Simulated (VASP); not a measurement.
VASP runs on CoPdO$_{2}$ (space group R-3m) share one base input (PBE GGA, plane waves, VASP's PBE PAW potentials (set 64)) and change the settings named in each case.

File POSCAR:
```
CoPdO2
1
    1.3963270000     0.8061700000     5.8106130000
   -1.3963270000     0.8061700000     5.8106130000
    0.0000000000    -1.6123400000     5.8106130000
Co Pd O
1 1 2
Direct
  0.5000000000   0.5000000000   0.5000000000
  0.0000000000   0.0000000000   0.0000000000
  0.8875260000   0.8875260000   0.8875260000
  0.1124740000   0.1124740000   0.1124740000
```

**INCAR**
```
# general
SYSTEM  = CoPdO2
PREC    = Accurate
ENCUT   = 400
LREAL   = .False.
LASPH   = .True.

# electronic loop
EDIFF   = 1E-6
NELM    = 100
ALGO    = Normal
LMAXMIX = 4

# smearing
ISMEAR  = -1
SIGMA   = 0.1

# functional
GGA     = PE

# spin
ISPIN   = 2

# ions
ISIF    = 2

# output
LWAVE   = .False.
LCHARG  = .False.
LORBIT  = 11
```

### KPOINTS
```
Automatic mesh
0
Gamma
9 9 9
0 0 0
```

POTCAR, in this order: Co Pd O (PBE.64 set). Program: vasp_std. The INCAR's line for the spin-polarised start is left out here.

```tsv
change	E(σ→0) (eV/atom)	pressure (GPa)	largest force (eV/Å)	moment (μB)	−TS (eV)
base run	-6.3731	12.66	0.167	0.00	-0.0272
GGA = PS	-6.9446	1.68	0.060	0.00	-0.0282
KPOINTS 5×5×5 Γ-centred mesh	-6.3281	14.48	0.073	0.00	-0.0697
LDAU = .TRUE., LDAUJ = 0 0 0, LDAUL = 2 -1 -1, LDAUTYPE = 2, LDAUU = 8.0 0 0	-5.2679	28.13	2.348	2.08	-0.0384
```
 Energies of different potentials or functionals have different zeros. At this cut-off the stress carries a Pulay error, which pulls relaxed volumes low. The run has a spin-polarised start. Every case started from 3 μB on Co and none on Pd or O; other starts and spin orders were not tried. The real compound is a non-magnetic metal with low-spin Co³⁺. The run with U = 8 eV kept a moment and may not be in the lowest state at that U, so its energy, pressure and force reflect a change of spin state as well as U itself.

The structure comes from a computed database's CoPdO2 entry; how it stands against other phases isn't given here. The cell was not relaxed at this level, forces remain on its atoms, and it may have been scaled.
